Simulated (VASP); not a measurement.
Input of a VASP 6.6.1 run:

Contents of INCAR:

```
  PREC = Accurate
  ENCUT = 520
  EDIFF = 1E-6
  ISMEAR = 1
  SIGMA = 0.1
  LREAL = False
  LASPH = True
  NELM = 120
  ALGO = Normal
  ISIF = 2
  LWAVE = False
  LCHARG = False
  LDIPOL = True
  IDIPOL = 3
  DIPOL = 0.5 0.5 0.499
  GGA = PE
  IBRION = 2
  NSW = 90
  EDIFFG = -0.02
```

Contents of KPOINTS:

```
regular mesh
0
Gamma
  14 14 1
```

POSCAR

```
RuRh
1.0
    2.7193470000      0.0000000000      0.0000000000
   -1.3596735000      2.3550235400      0.0000000000
    0.0000000000      0.0000000000     27.8262814600
Ru Rh
4 4
Selective dynamics
Direct
    0.3333330000      0.6666670000      0.2156234900  F F F
    0.6666670000      0.3333330000      0.2928232800  T T T
    0.3333330000      0.6666670000      0.3700230700  T T T
    0.6666670000      0.3333330000      0.4472228600  T T T
    0.6666670000      0.3333330000      0.5478471500  T T T
    0.3333340000      0.6666660000      0.6266890600  T T T
    0.0000000000      1.0000000000      0.7055346000  T T T
    0.6666670000      0.3333330000      0.7843765100  T T T
```

Potentials or basis: VASP PAW PBE potentials, release 64 (Ru_pv, Rh_pv).

Launch:

```sh
$ cat potpaw_PBE.64/Ru_pv/POTCAR potpaw_PBE.64/Rh_pv/POTCAR > POTCAR
$ mpirun -np 1 vasp_std > vasp.out
```

(1) What does it give for the band gap on the k mesh?

(2) Estimate the energy gained by relaxing.

Answers

(1) none (metal or under the smearing width).

(2) 33.7 meV/atom.

The PBE relaxation behind this (8 atoms in its input) took 89 min (wall time) on one MPI rank of Intel Xeon 6975P-C (Granite Rapids). The host was shared with other jobs, which can slow a run.
